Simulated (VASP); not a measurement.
# From one sheet to two: 1T-TiS2 monolayer, part 3 of 7

What are the lattice, gap and band positions of 1T-TiS2 monolayer, and what does a second sheet change?

VASP 6.6.1; r2SCAN with rVV10, no spin polarisation; plane waves and PAW (Ti, S).

So far, gap on the k-mesh (eV): step 2 (relaxing the monolayer) 0.182; step 3 (a second relaxation) 0.182.

### Step 4. Potential and states of the slab

A static run writes the electrostatic potential without exchange and correlation (LVHAR), which is flat in the vacuum and gives the level to count from. The dipole correction cancels the field that unlike faces would set up across the vacuum.

The input, INCAR:

```
SYSTEM = TiS2
PREC = Normal
ENCUT = 350
EDIFF = 1E-06
NELM = 120
ISMEAR = 0
SIGMA = 0.03
LREAL = .FALSE.
ALGO = Normal
METAGGA = R2SCAN
LUSE_VDW = .TRUE.
IVDW_NL = 2
BPARAM = 11.95
CPARAM = 0.0093
LASPH = .TRUE.
NBANDS = 14
LORBIT = 11
LWAVE = .FALSE.
LCHARG = .TRUE.
IDIPOL = 3
LDIPOL = .TRUE.
DIPOL = 0.5 0.5 0.5
LVHAR = .TRUE.
LVACPOTAV = .TRUE.
NEDOS = 1500
LELF = .TRUE.
```

The input, POSCAR:

```
TiS2
1.0
    3.4025475763      0.0000000000      0.0000000000
   -1.7012737881      2.9466926386      0.0000000000
    0.0000000000      0.0000000000     22.0000000000
Ti S
1 2
Direct
    0.0000000000      0.0000000000      0.5000000000
    0.3333333333      0.6666666667      0.4358813921
    0.6666666667      0.3333333333      0.5641186079
```

The input, KPOINTS:

```
Automatic mesh
0
Gamma
12 12 1
0 0 0
```

The input, KPOINTS_OPT:

```
Line mode
14
Line-mode
Reciprocal
  0.00000000   0.00000000   0.00000000 GAMMA
  0.50000000   0.00000000   0.00000000 M

  0.50000000   0.00000000   0.00000000 M
  0.33333333   0.33333333   0.00000000 K

  0.33333333   0.33333333   0.00000000 K
  0.00000000   0.00000000   0.00000000 GAMMA
```

The projector-augmented-wave data sets are Ti and S (PBE family, release 64).

Started as:

```sh
$ mpirun -np 4 vasp_std
```

The log of the run:

```text
[banner, memory and clock lines left out]
running    4 mpi-ranks, on    1 nodes
 distrk:  each k-point on    4 cores,    1 groups
 distr:  one band on    1 cores,    4 groups

 POSCAR found type information on POSCAR TiS
 POSCAR found :  2 types and       3 ions
 [... a notice as in an earlier step ...]

 [... a notice as in an earlier step ...]

 LDA part: xc-table for (None), standard interpolation
|                                                                             |
|           W    W    AA    RRRRR   N    N  II  N    N   GGGG   !!!           |
|           W    W   A  A   R    R  NN   N  II  NN   N  G    G  !!!           |
|           W    W  A    A  R    R  N N  N  II  N N  N  G       !!!           |
|           W WW W  AAAAAA  RRRRR   N  N N  II  N  N N  G  GGG   !            |
|           WW  WW  A    A  R   R   N   NN  II  N   NN  G    G                |
|           W    W  A    A  R    R  N    N  II  N    N   GGGG   !!!           |
|                                                                             |
|     The number of bands has been changed from the values supplied in        |
|     The orbitals not found in the WAVECAR file will be initialized with     |
|     random numbers, which is usually adequate. For correlated               |
|     calculations, however, you should redo the groundstate calculation.     |
|     I found NBANDS = 14. Now, NBANDS = 16.                                  |
|                                                                             |

 POSCAR, INCAR and KPOINTS ok, starting setup
 FFT: planning ... GRIDC
 FFT: planning ... GRID_SOFT
 FFT: planning ... GRID
 WAVECAR not read
 entering main loop
       N       E                     dE             d eps       ncg     rms          rms(c)
Total rVV10 correction in eV:      0.5053866    20.5150460
DAV:   1     0.905537212505E+02    0.90554E+02   -0.41216E+03   608   0.530E+02
DAV:   2    -0.241310066227E+02   -0.11468E+03   -0.10588E+03   912   0.140E+02
DAV:   3    -0.387795976331E+02   -0.14649E+02   -0.14417E+02   816   0.599E+01
DAV:   4    -0.391220085135E+02   -0.34241E+00   -0.34219E+00   816   0.113E+01
DAV:   5    -0.391308367476E+02   -0.88282E-02   -0.88272E-02   888   0.180E+00    0.181E+01
Total rVV10 correction in eV:      0.5114932    20.5163096
DAV:   6    -0.332094737088E+02    0.59214E+01   -0.70797E+00   712   0.309E+01    0.897E+00
Total rVV10 correction in eV:      0.5065854    20.5183591
DAV:   7    -0.331990515508E+02    0.10422E-01   -0.36034E+00   840   0.288E+01    0.812E+00
Total rVV10 correction in eV:      0.5078679    20.5167300
DAV:   8    -0.328739415007E+02    0.32511E+00   -0.11207E+00   648   0.170E+01    0.395E+00
Total rVV10 correction in eV:      0.5079963    20.5174653
DAV:   9    -0.326924256084E+02    0.18152E+00   -0.49305E-01   816   0.112E+01    0.127E+00
Total rVV10 correction in eV:      0.5083326    20.5171630
DAV:  10    -0.326721186970E+02    0.20307E-01   -0.51989E-02   792   0.225E+00    0.604E-01
Total rVV10 correction in eV:      0.5082673    20.5171742
DAV:  11    -0.326744035434E+02   -0.22848E-02   -0.31911E-03   808   0.401E-01    0.650E-01
Total rVV10 correction in eV:      0.5083737    20.5171736
DAV:  12    -0.326882959567E+02   -0.13892E-01   -0.48864E-03   768   0.109E+00    0.111E+00
Total rVV10 correction in eV:      0.5151489    20.5168397
DAV:  13    -0.326983139506E+02   -0.10018E-01   -0.43302E-02   816   0.108E+00    0.263E+00
Total rVV10 correction in eV:      0.5135926    20.5169646
DAV:  14    -0.326780661364E+02    0.20248E-01   -0.99340E-03   656   0.124E+00    0.151E+00
Total rVV10 correction in eV:      0.5134836    20.5169534
DAV:  15    -0.326783904803E+02   -0.32434E-03   -0.55747E-04   696   0.172E-01    0.149E+00
Total rVV10 correction in eV:      0.5127837    20.5169397
DAV:  16    -0.326736679673E+02    0.47225E-02   -0.18067E-03   728   0.557E-01    0.972E-01
Total rVV10 correction in eV:      0.5120758    20.5168931
DAV:  17    -0.326721238622E+02    0.15441E-02   -0.12297E-03   672   0.296E-01    0.588E-01
Total rVV10 correction in eV:      0.5118967    20.5165828
DAV:  18    -0.326719753925E+02    0.14847E-03   -0.35728E-03   712   0.725E-01    0.205E-01
Total rVV10 correction in eV:      0.5120668    20.5161334
DAV:  19    -0.326734337907E+02   -0.14584E-02   -0.22384E-03   648   0.372E-01    0.612E-01
Total rVV10 correction in eV:      0.5129857    20.5158075
DAV:  20    -0.326725319494E+02    0.90184E-03   -0.15391E-03   736   0.520E-01    0.170E-01
Total rVV10 correction in eV:      0.5133503    20.5155676
DAV:  21    -0.326727525714E+02   -0.22062E-03   -0.28429E-04   736   0.136E-01    0.601E-02
Total rVV10 correction in eV:      0.5135614    20.5153422
DAV:  22    -0.326729902303E+02   -0.23766E-03   -0.61576E-05   736   0.412E-02    0.728E-02
Total rVV10 correction in eV:      0.5135717    20.5152441
DAV:  23    -0.326730730331E+02   -0.82803E-04   -0.88153E-06   840   0.329E-02    0.541E-02
Total rVV10 correction in eV:      0.5134747    20.5151133
DAV:  24    -0.326731588444E+02   -0.85811E-04   -0.28342E-05   800   0.546E-02    0.473E-02
Total rVV10 correction in eV:      0.5134653    20.5150768
DAV:  25    -0.326731734248E+02   -0.14580E-04   -0.38442E-06   824   0.259E-02    0.362E-02
Total rVV10 correction in eV:      0.5134674    20.5150602
DAV:  26    -0.326731802327E+02   -0.68078E-05   -0.76810E-07   672   0.694E-03    0.314E-02
Total rVV10 correction in eV:      0.5134652    20.5150487
DAV:  27    -0.326731849529E+02   -0.47202E-05   -0.73181E-07   600   0.715E-03    0.275E-02
Total rVV10 correction in eV:      0.5134662    20.5150489
DAV:  28    -0.326731836724E+02    0.12805E-05   -0.51296E-07   616   0.869E-03    0.215E-02
Total rVV10 correction in eV:      0.5134703    20.5150506
DAV:  29    -0.326731820152E+02    0.16572E-05   -0.25968E-07   504   0.445E-03    0.183E-02
Total rVV10 correction in eV:      0.5134750    20.5150538
DAV:  30    -0.326731835854E+02   -0.15702E-05   -0.30639E-07   520   0.495E-03    0.141E-02
Total rVV10 correction in eV:      0.5134778    20.5150570
DAV:  31    -0.326731833692E+02    0.21620E-06   -0.19721E-07   528   0.395E-03
|                                                                             |
|           W    W    AA    RRRRR   N    N  II  N    N   GGGG   !!!           |
|           W    W   A  A   R    R  NN   N  II  NN   N  G    G  !!!           |
|           W    W  A    A  R    R  N N  N  II  N N  N  G       !!!           |
|           W WW W  AAAAAA  RRRRR   N  N N  II  N  N N  G  GGG   !            |
|           WW  WW  A    A  R   R   N   NN  II  N   NN  G    G                |
|           W    W  A    A  R    R  N    N  II  N    N   GGGG   !!!           |
|                                                                             |
|     Did not find any points to average over, which means that no vacuum     |
|     field-free region was found. Please increase the size of  your cell     |
|     in the dimension of the dipole correction to obtain accurate            |
|     workfunction values.                                                    |
|                                                                             |

Total rVV10 correction in eV:      0.5134860    20.5150508
Total rVV10 correction in eV:      0.5134798    20.5150562
   1 F= -.32673183E+02 E0= -.32673183E+02  d E =-.560135E-07
 Start KPOINTS_OPT (optional k-point list driver)
k-point batch [1-19\42]
       N       E                     dE             ncg
DAV:   1    -0.778568117430E+03   -0.59997E+04      616
DAV:   2    -0.244467148557E+04   -0.16661E+04      768
DAV:   3    -0.268289788613E+04   -0.23823E+03      792
DAV:   4    -0.269010281704E+04   -0.72049E+01      768
DAV:   5    -0.269025275946E+04   -0.14994E+00      864
DAV:   6    -0.269025820598E+04   -0.54465E-02      832
DAV:   7    -0.269025838372E+04   -0.17774E-03      880
DAV:   8    -0.269025839053E+04   -0.68117E-05      768
DAV:   9    -0.269025839087E+04   -0.33264E-06      608
[...]
k-point batch [39-42\42]
       N       E                     dE             ncg
DAV:   1     0.569813017200E+04   -0.26920E+03      128
DAV:   2     0.539203774822E+04   -0.30609E+03      176
DAV:   3     0.535188929316E+04   -0.40148E+02      152
DAV:   4     0.535016106632E+04   -0.17282E+01      152
DAV:   5     0.535012338499E+04   -0.37681E-01      176
DAV:   6     0.535012276207E+04   -0.62292E-03      184
DAV:   7     0.535012275833E+04   -0.37396E-05      176
DAV:   8     0.535012275828E+04   -0.48378E-07      112
```

Wall time 1.9 min (4 MPI ranks of AMD EPYC 7R43, shared host); peak memory 0.6 GiB; 6 min of CPU time.

Parts of OUTCAR (step 4):

```text
The static configuration has the point symmetry D_3d.

 Found     19 irreducible k-points:

   k-points           NKPTS =     19   k-points in BZ     NKDIM =     19   number of bands    NBANDS=     16

   NELECT =      16.0000    total number of electrons

 E-fermi :  -3.3926

 k-point     1 :       0.0000    0.0000    0.0000
  band No.  band energies     occupation
    ...
      4      -6.4909      2.00000
      5      -6.4909      2.00000
      6      -4.9604      2.00000
      7      -3.4828      1.99998
      8      -3.4828      1.99998
      9      -2.9660      0.00000
     10      -2.9660      0.00000
     11      -2.2287      0.00000
     12       0.2765      0.00000
     13       0.2765      0.00000
    ...

 k-point     2 :       0.0833    0.0000    0.0000
  band No.  band energies     occupation
    ...
      4      -6.7399      2.00000
      5      -6.4623      2.00000
      6      -4.7540      2.00000
      7      -4.1887      2.00000
      8      -3.8858      2.00000
      9      -2.7769      0.00000
     10      -2.5778      0.00000
     11      -2.0828      0.00000
     12      -0.0177      0.00000
     13       0.1997      0.00000
    ...

  Total       -0.0239791     -0.0239791     -0.0437528     -0.0000000      0.0000000     -0.0000000
  in kB       -0.1741734     -0.1741734     -0.3178008     -0.0000000      0.0000000     -0.0000000
  external PRESSURE =      -0.2220492 kB  Pullay stress =       0.0000000 kB

 POSITION                                       TOTAL-FORCE (eV/Angst)
 -----------------------------------------------------------------------------------
      0.00000      0.00000     11.00000         0.000000      0.000000      0.000000
     -0.00000      1.96446      9.58939        -0.000000      0.000000      0.013602
      1.70127      0.98223     12.41061         0.000000     -0.000000     -0.013602
 -----------------------------------------------------------------------------------
    total drift:                                0.000000     -0.000000     -0.000000

  FREE ENERGIE OF THE ION-ELECTRON SYSTEM (eV)
  ---------------------------------------------------
  free  energy   TOTEN  =       -32.6731833692 eV

  energy  without entropy=      -32.6731833132  energy(sigma->0) =      -32.67318334

 vacuum level on the upper side and lower side of the slab         2.519         2.519

[... 9 parts as in an earlier step ...]

[... 5 further parts left out ...]
```

This step gave:

```
electronic steps                                  : 31
least gap on mesh and path                        : 0.1822 eV
least direct gap on mesh and path                 : 0.5168 eV
vacuum levels                                     : 2.519, 2.519 eV
ionisation potentials of the upper and lower face : 6.002, 6.002 eV
electron affinities of the upper and lower face   : 5.819, 5.819 eV
```

The electronic bands at the labelled points (eV, zero at the valence-band top; v1 is the highest filled band, c1 the lowest empty one):

```tsv
point	v4	v3	v2	v1	c1	c2	c3	c4
Γ	-3.01	-1.48	0.00	0.00	0.52	0.52	1.25	3.76
0.46 of the way	-2.87	-2.77	-1.21	-1.05	0.55	1.55	1.83	2.97
M	-3.00	-2.95	-2.04	-1.51	0.18	1.58	2.01	3.70
0.46 of the way	-3.04	-3.01	-2.44	-2.11	0.79	1.64	1.89	3.21
K	-4.20	-2.78	-2.57	-2.57	1.27	1.74	1.74	3.28
0.46 of the way	-3.45	-2.73	-2.30	-1.24	0.94	1.45	1.95	2.87
Γ	-3.01	-1.48	0.00	0.00	0.52	0.52	1.25	3.76
```

Of the projections kept (Ti, S), the largest for each band there; the rest of the weight can lie on other orbitals:

```tsv
point	v4	v3	v2	v1	c1	c2	c3	c4
Γ	Ti 0.62	S 0.93	S 0.91	S 0.91	Ti 1.00	Ti 1.00	Ti 0.91	Ti 0.60
M	S 0.53	Ti 0.56	S 0.81	S 0.78	Ti 0.90	Ti 1.00	Ti 0.96	Ti 0.69
K	S 0.60	S 0.72	S 0.61	S 0.61	Ti 0.98	Ti 0.90	Ti 0.90	Ti 0.82
Γ	Ti 0.62	S 0.93	S 0.91	S 0.91	Ti 1.00	Ti 1.00	Ti 0.91	Ti 0.60
```

Zero at the Fermi level. Planar average of the electrostatic potential against height:

height (Å), planar average of the electrostatic potential (eV) and a bar from the least value:
```
      0.0        5.9 ##############################
      0.5        5.9 ##############################
      1.0        5.9 ##############################
      1.5        5.9 ##############################
      2.0        5.9 ##############################
      2.5        5.9 ##############################
      3.0        5.9 ##############################
      3.5        5.9 ##############################
      4.0        5.9 ##############################
      4.5        5.9 ##############################
      5.0        5.9 ##############################
      5.5        5.9 ##############################
      6.0        5.9 ##############################
      6.5        5.9 ##############################
      7.0        5.9 ##############################
      7.5        5.9 ##############################
      8.0        5.6 ##############################
      8.5        4.5 ############################
      9.0       -1.6 #################
      9.5      -11.3 
     10.0       -8.8 ####
     10.5       -3.5 ##############
     11.0       -4.0 #############
     11.5       -3.5 ##############
     12.0       -8.8 ####
     12.5      -11.3 
     13.0       -1.6 #################
     13.5        4.5 ############################
     14.0        5.6 ##############################
     14.5        5.9 ##############################
     15.0        5.9 ##############################
     15.5        5.9 ##############################
     16.0        5.9 ##############################
     16.5        5.9 ##############################
     17.0        5.9 ##############################
     17.5        5.9 ##############################
     18.0        5.9 ##############################
     18.5        5.9 ##############################
     19.0        5.9 ##############################
     19.5        5.9 ##############################
     20.0        5.9 ##############################
     20.5        5.9 ##############################
     21.0        5.9 ##############################
     21.5        5.9 ##############################
```

Density of states in the PAW spheres, an atom over height of the layer and energy from the Fermi level.

Ten even steps from '0' (0.00 states/eV) to '9' (2.24 states/eV), each cell a mean:
```
060
010
000
000
212
212
323
111
232
595
121
111
353
121
010
000
000
000
000
000
000
000
```
Columns: height of the layer (Å) from 9.6 to 12.4; rows upwards: energy from the Fermi level (eV) from -7.9 to 0.5.

ELF in the ca plane at fractional y = 0.000, with atoms of Ti within 0.2 Å of it. It is the smooth field of the valence electrons, not physical close to the nuclei.

Values, 5 rows by 16 columns, each cell a mean:
```
0.00 0.00 0.00 0.00 0.00 0.01 0.08 0.22 0.06 0.09 0.22 0.06 0.00 0.00 0.00 0.00
0.00 0.00 0.00 0.00 0.00 0.07 0.46 0.72 0.34 0.43 0.70 0.38 0.05 0.00 0.00 0.00
0.00 0.00 0.00 0.00 0.01 0.14 0.62 0.79 0.46 0.55 0.79 0.55 0.09 0.00 0.00 0.00
0.00 0.00 0.00 0.00 0.00 0.03 0.32 0.60 0.25 0.33 0.59 0.26 0.02 0.00 0.00 0.00
0.00 0.00 0.00 0.00 0.00 0.00 0.04 0.11 0.02 0.03 0.11 0.03 0.00 0.00 0.00 0.00
```
Columns run along c (16.0 Å, from fractional 0.10 to 0.83 of the cell), rows up along a (3.4 Å). Atoms in or near the plane, at fractional coordinates: Ti at (0.50, 0.00).

Valence density in the ca plane at fractional y = 0.000, with atoms of Ti within 0.2 Å of it. It is the smooth field of the valence electrons, not physical close to the nuclei.

Ten even steps from '0' (0.00 × 1e-1 e/Å³) to '9' (10.00 × 1e-1 e/Å³), each cell a mean:
```
00000000000000000000012686210000000000000000
00000000000000000001122333221100000000000000
00000000000000000012332112233210000000000000
00000000000000000013443212344310000000000000
00000000000000000013443212344310000000000000
00000000000000000012332112233210000000000000
00000000000000000001222222222100000000000000
00000000000000000000112565211000000000000000
00000000000000000000012797210000000000000000
```
Columns run along c (16.0 Å, from fractional 0.10 to 0.83 of the cell), rows up along a (3.4 Å). Atoms in or near the plane, at fractional coordinates: Ti at (0.50, 0.00).

The map of layer states is cut here 0.5 eV above the Fermi level, so it leaves out the states above that.

The vacuum level lies 6.00 eV above the highest filled level at the upper face; both faces agree, as the slab has next to no dipole.

The program found no field-free point at its default tolerance, but its printed level agrees with the flat part of the planar average.

(Continued in part 4 of 7.)

[Lines on the potential files, build, host, timing and source positions are cut from VASP's logs without a mark.]

[Logs are printed without paths, hosts, clocks, repeated set-up lines and the standing remarks that a program may print on its own settings, such as how far it seeks lower states.]

[Hosts, paths, dates, database ids (printed as entryN), source tags and the programs' standing remarks are cut or masked in the printed files.]

[Runs that stopped without an error message from VASP are left out.]

[In band tables of VASP the shares of atoms and orbitals are scaled to a sum of 1 inside the atoms' spheres.]
